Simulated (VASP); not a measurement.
These are PBE GGA, VASP's PBE PAW potentials (set 64) (plane waves; VASP 6.6.1) values and carry that method's errors.

VASP input:

KPOINTS:
```
Automatic mesh
0
Gamma
5 5 1
0 0 0
```

### POSCAR
```
PbTiO3
1
    3.9588900000     0.0000000000     0.0000000000
    0.0000000000     3.9588900000     0.0000000000
    0.0000000000     0.0000000000    20.6898000000
Ti Pb O
2 2 6
Direct
  0.5000000000   0.5000000000   0.4462440000
  0.5000000000   0.5000000000   0.6468260000
  0.0000000000   0.0000000000   0.3383310000
  0.0000000000   0.0000000000   0.5389130000
  0.5000000000   0.5000000000   0.3607960000
  0.0000000000   0.5000000000   0.4610870000
  0.5000000000   0.0000000000   0.4610870000
  0.5000000000   0.5000000000   0.5613780000
  0.0000000000   0.5000000000   0.6616690000
  0.5000000000   0.0000000000   0.6616690000
```

### INCAR
```
! general
SYSTEM  = PbTiO3
PREC    = Accurate
ENCUT   = 400
LREAL   = .FALSE.
LASPH   = .TRUE.

! electronic loop
EDIFF   = 1E-6
NELM    = 100
ALGO    = Normal
LMAXMIX = 4

! smearing
ISMEAR  = 0
SIGMA   = 0.05

! functional
GGA     = PE

! ions
ISIF    = 2

! output
LWAVE   = .FALSE.
LCHARG  = .FALSE.
```

POTCAR, in this order: Ti_sv Pb_d O (PBE.64 set). Program: vasp_std.

The resulting files:

File OUTCAR:
```
 ion  position               nearest neighbor table
   1  0.500  0.500  0.446-   5 1.77   6 2.00   7 2.00   7 2.00   6 2.00   8 2.38   4 3.39   4 3.39
                             4 3.39   4 3.39
   2  0.500  0.500  0.647-   8 1.77   9 2.00  10 2.00  10 2.00   9 2.00
   3  0.000  0.000  0.338-   5 2.84   5 2.84   5 2.84   5 2.84
   4  0.000  0.000  0.539-   6 2.55   7 2.55   6 2.55   7 2.55   8 2.84   8 2.84   8 2.84   8 2.84
                             1 3.39   1 3.39   1 3.39   1 3.39
   5  0.500  0.500  0.361-   1 1.77   3 2.84   3 2.84   3 2.84   3 2.84
   6  0.000  0.500  0.461-   1 2.00   1 2.00   4 2.55   4 2.55
   7  0.500  0.000  0.461-   1 2.00   1 2.00   4 2.55   4 2.55
   8  0.500  0.500  0.561-   2 1.77   1 2.38   4 2.84   4 2.84   4 2.84   4 2.84
   9  0.000  0.500  0.662-   2 2.00   2 2.00
  10  0.500  0.000  0.662-   2 2.00   2 2.00
  LATTYP: Found a simple tetragonal cell.
 ALAT       =     3.9588900000
 C/A-ratio  =     5.2261618787
 Subroutine PRICEL returns:
 Original cell was already a primitive cell.
 Subroutine GETGRP returns: Found  8 space group operations
The static configuration has the point symmetry C_4v.
The dynamic configuration has the point symmetry C_4v.
 Subroutine INISYM returns: Found  8 space group operations
 Subroutine IBZKPT returns following result:
 Found      6 irreducible k-points:

 Following reciprocal coordinates:
            Coordinates               Weight
  0.000000  0.000000  0.000000      1.000000
  0.200000  0.000000  0.000000      4.000000
  0.400000  0.000000  0.000000      4.000000
  0.200000  0.200000  0.000000      4.000000
  0.400000  0.200000  0.000000      8.000000
  0.400000  0.400000  0.000000      4.000000
   k-points           NKPTS =      6   k-points in BZ     NKDIM =      6   number of bands    NBANDS=     52
   number of dos      NEDOS =    301   number of ions     NIONS =     10
   total plane-waves  NPLWV = 109760
   dimension x,y,z NGX =    28 NGY =   28 NGZ =  140
   dimension x,y,z NGXF=    56 NGYF=   56 NGZF=  280
   ions per type =               2   2   6
   PREC   = accura    normal or accurate (medium, high low for compatibility)
...
```

### OSZICAR
```
       N       E                     dE             d eps       ncg     rms          rms(c)
DAV:   1     0.107425025964E+04    0.10743E+04   -0.38895E+04   656   0.139E+03
DAV:   2     0.101327644428E+03   -0.97292E+03   -0.94624E+03   728   0.449E+02
DAV:   3    -0.837430053647E+02   -0.18507E+03   -0.18353E+03   932   0.213E+02
DAV:   4    -0.957865187076E+02   -0.12044E+02   -0.12024E+02   968   0.566E+01
DAV:   5    -0.968108160462E+02   -0.10243E+01   -0.10240E+01  1016   0.115E+01    0.344E+01
DAV:   6    -0.750194458527E+02    0.21791E+02   -0.17827E+02   884   0.744E+01    0.224E+01
DAV:   7    -0.760735683162E+02   -0.10541E+01   -0.16630E+02   896   0.471E+01    0.134E+01
DAV:   8    -0.737717200993E+02    0.23018E+01   -0.11768E+01   892   0.193E+01    0.860E+00
DAV:   9    -0.747211030336E+02   -0.94938E+00   -0.38853E+01   984   0.210E+01    0.135E+01
DAV:  10    -0.727939239349E+02    0.19272E+01   -0.50041E+00   992   0.689E+00    0.826E+00
DAV:  11    -0.723504607758E+02    0.44346E+00   -0.10033E+00   912   0.368E+00    0.478E+00
DAV:  12    -0.723161626735E+02    0.34298E-01   -0.17134E+00   948   0.445E+00    0.172E+00
DAV:  13    -0.723145142088E+02    0.16485E-02   -0.15305E-01   936   0.215E+00    0.125E+00
DAV:  14    -0.723013258393E+02    0.13188E-01   -0.54037E-02   920   0.162E+00    0.668E-01
DAV:  15    -0.723024313058E+02   -0.11055E-02   -0.87254E-02   936   0.909E-01    0.164E+00
DAV:  16    -0.722907274330E+02    0.11704E-01   -0.10611E-01   936   0.619E-01    0.407E-01
DAV:  17    -0.722939465259E+02   -0.32191E-02   -0.24875E-02   920   0.425E-01    0.825E-01
DAV:  18    -0.722902992329E+02    0.36473E-02   -0.81033E-03   972   0.376E-01    0.264E-01
DAV:  19    -0.722917445683E+02   -0.14453E-02   -0.30776E-03   928   0.227E-01    0.108E-01
DAV:  20    -0.722923024390E+02   -0.55787E-03   -0.29594E-04   756   0.103E-01    0.950E-02
DAV:  21    -0.722922714119E+02    0.31027E-04   -0.55634E-04   912   0.168E-01    0.183E-01
DAV:  22    -0.722921461845E+02    0.12523E-03   -0.10295E-04  1008   0.638E-02    0.144E-01
DAV:  23    -0.722922113587E+02   -0.65174E-04   -0.71088E-04   968   0.665E-02    0.673E-02
DAV:  24    -0.722923625534E+02   -0.15119E-03   -0.27865E-04   784   0.528E-02    0.644E-02
DAV:  25    -0.722924431523E+02   -0.80599E-04   -0.23419E-04   792   0.369E-02    0.534E-02
DAV:  26    -0.722925118032E+02   -0.68651E-04   -0.34703E-05   700   0.314E-02    0.300E-02
DAV:  27    -0.722925370534E+02   -0.25250E-04   -0.21857E-05   640   0.147E-02    0.734E-03
DAV:  28    -0.722925715365E+02   -0.34483E-04   -0.72044E-06   532   0.131E-02    0.208E-02
DAV:  29    -0.722925868048E+02   -0.15268E-04   -0.12513E-05   488   0.105E-02    0.479E-03
DAV:  30    -0.722925958873E+02   -0.90825E-05   -0.13862E-06   464   0.695E-03    0.115E-03
DAV:  31    -0.722925998783E+02   -0.39910E-05   -0.64176E-07   432   0.399E-03    0.464E-03
DAV:  32    -0.722926011875E+02   -0.13092E-05   -0.30780E-07   412   0.312E-03    0.216E-03
DAV:  33    -0.722926016200E+02   -0.43247E-06   -0.11330E-07   384   0.163E-03
   1 F= -.72292602E+02 E0= -.72286286E+02  d E =-.126321E-01
```

**OUTCAR**
```
------------------------ aborting loop because EDIFF is reached ----------------------------------------
  FORCE on cell =-STRESS in cart. coord.  units (eV):
  Direction    XX          YY          ZZ          XY          YZ          ZX
  --------------------------------------------------------------------------------------
  Total      -11.7611406    -11.7611406     -1.0114665      0.0000000      0.0000000      0.0000000
  in kB      -58.1108012    -58.1108012     -4.9975706      0.0000000      0.0000000      0.0000000
  external PRESSURE =     -40.4063910 kB  Pullay stress =       0.0000000 kB
  volume of cell :      324.27
      direct lattice vectors                 reciprocal lattice vectors
     3.958890000  0.000000000  0.000000000     0.252596056  0.000000000  0.000000000
     0.000000000  3.958890000  0.000000000     0.000000000  0.252596056  0.000000000
     0.000000000  0.000000000 20.689800000     0.000000000  0.000000000  0.048332995
 POSITION                                       TOTAL-FORCE (eV/Angst)
 -----------------------------------------------------------------------------------
      1.97944      1.97944      9.23270         0.000000      0.000000      2.361594
      1.97944      1.97944     13.38270         0.000000      0.000000      1.805012
      0.00000      0.00000      7.00000         0.000000      0.000000      0.855147
      0.00000      0.00000     11.15000         0.000000      0.000000      1.958329
      1.97944      1.97944      7.46480         0.000000      0.000000     -2.028357
      0.00000      1.97944      9.53980         0.000000      0.000000     -0.923009
      1.97944      0.00000      9.53980         0.000000      0.000000     -0.923009
      1.97944      1.97944     11.61480         0.000000     -0.000000     -2.209888
      0.00000      1.97944     13.68980        -0.000000      0.000000     -0.447909
      1.97944      0.00000     13.68980         0.000000      0.000000     -0.447909
 -----------------------------------------------------------------------------------
    total drift:                                0.000000      0.000000      0.000881
  FREE ENERGIE OF THE ION-ELECTRON SYSTEM (eV)
  ---------------------------------------------------
  free  energy   TOTEN  =       -72.2926016200 eV

  energy  without entropy=      -72.2799695099  energy(sigma->0) =      -72.28628556
```
(Selected blocks of OUTCAR.)

File OUTCAR:
```
 val. band max:       -0.1018452257   @ k =   0.4000   0.2000   0.0000

 cond. band min:      -0.0328819598   @ k =   0.2000   0.0000   0.0000


 Fermi energy:        -0.0700451697

 k-point     1 :       0.0000    0.0000    0.0000
  band No.  band energies     occupation
      1     -58.3779      2.00000
      2     -56.4436      2.00000
      3     -34.7679      2.00000
      4     -34.5881      2.00000
      5     -34.5881      2.00000
      6     -32.9464      2.00000
      7     -32.5818      2.00000
      8     -32.5818      2.00000
      9     -19.1583      2.00000
     10     -18.8622      2.00000
     11     -18.5518      2.00000
     12     -18.5363      2.00000
     13     -18.5363      2.00000
     14     -18.4325      2.00000
     15     -18.2459      2.00000
     16     -18.2381      2.00000
     17     -17.1771      2.00000
     18     -16.4148      2.00000
     19     -16.2402      2.00000
     20     -16.2402      2.00000
     21     -16.1981      2.00000
     22     -16.1517      2.00000
     23     -16.0238      2.00000
     24     -15.7311      2.00000
     25      -9.4824      2.00000
     26      -7.4411      2.00000
     27      -4.9526      2.00000
     28      -4.9526      2.00000
     29      -4.7550      2.00000
     30      -4.7550      2.00000
     31      -4.7473      2.00000
     32      -3.9190      2.00000
     33      -3.2358      2.00000
     34      -2.7711      2.00000
     35      -2.7688      2.00000
     36      -2.7688      2.00000
     37      -2.6756      2.00000
     38      -2.6756      2.00000
     39      -2.0999      2.00000
     40      -2.0999      2.00000
     41      -1.6254      2.00000
     42      -0.6486      2.00000
     43      -0.1904      1.99933
     44      -0.1371      1.94215
     45      -0.1371      1.94215
     46       0.2092      0.00000
     47       1.5043      0.00000
     48       1.5043      0.00000
     49       2.3932      0.00000
     50       2.4114      0.00000
     51       2.8516      0.00000
...
```

At this cut-off the stress carries a Pulay error, which pulls relaxed volumes low. The cell holds a wide vacuum, so values per volume refer to the whole cell. Unless said otherwise, spin-orbit coupling is left out, though it shifts the bands of the heavy elements here.

The cell is a sheet with vacuum, built from a generated structure.
